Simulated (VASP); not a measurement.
Level of theory: PBEsol GGA, VASP's PBE PAW potentials (set 64) (plane waves; VASP 6.6.1).

VASP input:

**POSCAR**
```
NiH
1.0
  0.0000000000   1.8386700000   1.8386700000
  1.8386700000   0.0000000000   1.8386700000
  1.8386700000   1.8386700000   0.0000000000
Ni H
1 1
Cart
  0.0000000000   0.0000000000   0.0000000000
  1.8386700000   1.8386700000   1.8386700000
```

KPOINTS:
```
kpoints
0
gamma
 15 15 15
```

**INCAR**
```
SYSTEM = NiH
PREC = Accurate
ENCUT = 400
EDIFF = 1E-6
NELM = 100
ALGO = Normal
LREAL = .FALSE.
LASPH = .TRUE.
ISMEAR = 1
SIGMA = 0.1
GGA = PS
LMAXMIX = 4
LWAVE = .FALSE.
LCHARG = .FALSE.
IBRION = 2
ISIF = 3
NSW = 60
EDIFFG = -0.01
```

POTCAR, in this order: Ni H (PBE.64 set). Program: vasp_std.

The resulting files:

**OSZICAR**
```
       N       E                     dE             d eps       ncg     rms          rms(c)
DAV:   1     0.212766916778E+02    0.21277E+02   -0.44882E+03  2216   0.123E+03
DAV:   2    -0.104169938138E+02   -0.31694E+02   -0.30434E+02  2172   0.173E+02
DAV:   3    -0.108206319808E+02   -0.40364E+00   -0.40282E+00  2377   0.260E+01
DAV:   4    -0.108249132800E+02   -0.42813E-02   -0.42807E-02  2386   0.245E+00
DAV:   5    -0.108250429624E+02   -0.12968E-03   -0.12968E-03  2369   0.368E-01    0.115E+01
DAV:   6    -0.101426627932E+02    0.68238E+00   -0.19973E+01  2255   0.744E+01    0.646E+00
DAV:   7    -0.970305962152E+01    0.43960E+00   -0.36470E+00  2278   0.316E+01    0.251E+00
DAV:   8    -0.968393678292E+01    0.19123E-01   -0.31095E-02  3183   0.163E+00    0.617E-01
DAV:   9    -0.968268395356E+01    0.12528E-02   -0.29301E-03  2866   0.486E-01    0.847E-02
DAV:  10    -0.968267852467E+01    0.54289E-05   -0.12050E-04  2246   0.118E-01    0.106E-02
DAV:  11    -0.968267533539E+01    0.31893E-05   -0.14842E-05  2487   0.515E-02    0.970E-03
DAV:  12    -0.968267463023E+01    0.70516E-06   -0.68643E-07  1129   0.130E-02
   1 F= -.96826746E+01 E0= -.96826672E+01  d E =-.968267E+01
       N       E                     dE             d eps       ncg     rms          rms(c)
DAV:   1    -0.971392968491E+01   -0.31254E-01   -0.49709E-01  2246   0.127E+01    0.146E+00
DAV:   2    -0.969584317407E+01    0.18087E-01   -0.50196E-01  2251   0.116E+01    0.726E-01
DAV:   3    -0.968428363431E+01    0.11560E-01   -0.89794E-02  2234   0.502E+00    0.221E-01
DAV:   4    -0.968346355197E+01    0.82008E-03   -0.13050E-03  2636   0.329E-01    0.239E-02
DAV:   5    -0.968346673872E+01   -0.31868E-05   -0.16023E-05  2295   0.614E-02    0.148E-02
DAV:   6    -0.968346696324E+01   -0.22452E-06   -0.14421E-06  1872   0.188E-02
   2 F= -.96834670E+01 E0= -.96834562E+01  d E =-.792333E-03
       N       E                     dE             d eps       ncg     rms          rms(c)
DAV:   1    -0.968527037723E+01   -0.18036E-02   -0.27736E-02  2241   0.304E+00    0.348E-01
DAV:   2    -0.968429476519E+01    0.97561E-03   -0.28826E-02  2251   0.276E+00    0.184E-01
DAV:   3    -0.968359242589E+01    0.70234E-03   -0.54723E-03  2234   0.124E+00    0.556E-02
DAV:   4    -0.968354358955E+01    0.48836E-04   -0.92634E-05  2674   0.897E-02    0.644E-03
DAV:   5    -0.968354388902E+01   -0.29947E-06   -0.11113E-06  1555   0.168E-02
   3 F= -.96835439E+01 E0= -.96835336E+01  d E =-.869259E-03
```

OUTCAR:
```
------------------------ aborting loop because EDIFF is reached ----------------------------------------
  FORCE on cell =-STRESS in cart. coord.  units (eV):
  Direction    XX          YY          ZZ          XY          YZ          ZX
  --------------------------------------------------------------------------------------
  Total       -0.0009229     -0.0009229     -0.0009229      0.0000000      0.0000000      0.0000000
  in kB       -0.1201194     -0.1201194     -0.1201194      0.0000000      0.0000000      0.0000000
  external PRESSURE =      -0.1201194 kB  Pullay stress =       0.0000000 kB
  volume of cell :       12.31
      direct lattice vectors                 reciprocal lattice vectors
     0.000000000  1.832628234  1.832628234    -0.272832204  0.272832204  0.272832204
     1.832628234  0.000000000  1.832628234     0.272832204 -0.272832204  0.272832204
     1.832628234  1.832628234  0.000000000     0.272832204  0.272832204 -0.272832204
  FREE ENERGIE OF THE ION-ELECTRON SYSTEM (eV)
  ---------------------------------------------------
  free  energy   TOTEN  =        -9.6835438890 eV

  energy  without entropy=       -9.6835130625  energy(sigma->0) =       -9.68353361

 reached required accuracy - stopping structural energy minimisation
```
(Selected blocks of OUTCAR.)

CONTCAR:
```
NiH
   1.00000000000000
     0.0000000000000000    1.8326282342720612    1.8326282342720612
     1.8326282342720612    0.0000000000000000    1.8326282342720612
     1.8326282342720612    1.8326282342720612    0.0000000000000000
  Ni              H
     1     1
Direct
     0.0000000000000000    0.0000000000000000    0.0000000000000000
     0.5000000000000000    0.5000000000000000    0.5000000000000000
```

File OUTCAR:
```
 val. band max:        9.5207514241   @ k =   0.4667   0.3333   0.1333

 cond. band min:       9.5577510443   @ k =   0.4667   0.3333   0.0667


 Fermi energy:         9.5462389386

 k-point     1 :       0.0000    0.0000    0.0000
  band No.  band energies     occupation
      1      -3.0784      2.00000
      2       7.4359      2.00000
      3       7.4359      2.00000
      4       7.4359      2.00000
      5       8.3067      2.00000
      6       8.3067      2.00000
      7      24.7969      0.00000
      8      30.8592      0.00000
      9      30.9892      0.00000

 k-point     2 :       0.0667    0.0000    0.0000
  band No.  band energies     occupation
      1      -2.9300      2.00000
      2       7.3855      2.00000
      3       7.4702      2.00000
      4       7.4702      2.00000
      5       8.2855      2.00000
      6       8.2855      2.00000
      7      23.9755      0.00000
      8      29.8857      0.00000
      9      30.8677      0.00000

 k-point     3 :       0.1333    0.0000    0.0000
  band No.  band energies     occupation
      1      -2.4875      2.00000
      2       7.2383      2.00000
      3       7.5464      2.00000
      4       7.5464      2.00000
      5       8.2513      2.00000
      6       8.2513      2.00000
      7      22.0907      0.00000
      8      28.1492      0.00000
      9      30.6003      0.00000

 k-point     4 :       0.2000    0.0000    0.0000
  band No.  band energies     occupation
      1      -1.7684      2.00000
      2       6.9984      2.00000
      3       7.5743      2.00000
      4       7.5743      2.00000
      5       8.2950      2.00000
      6       8.2950      2.00000
      7      19.8555      0.00000
      8      26.4843      0.00000
      9      30.3369      0.00000

 k-point     5 :       0.2667    0.0000    0.0000
  band No.  band energies     occupation
      1      -0.8038      2.00000
      2       6.6569      2.00000
      3       7.4945      2.00000
...
```

The structure comes from a computed database's NiH entry (Fm-3m); how it stands against other phases isn't given here. This run relaxes it. Symmetry was kept, so distortions that lower it aren't found. The run is not spin-polarised, so no magnetic state was tried. The electron count is odd and the run is not spin-polarised, which forces a metal.
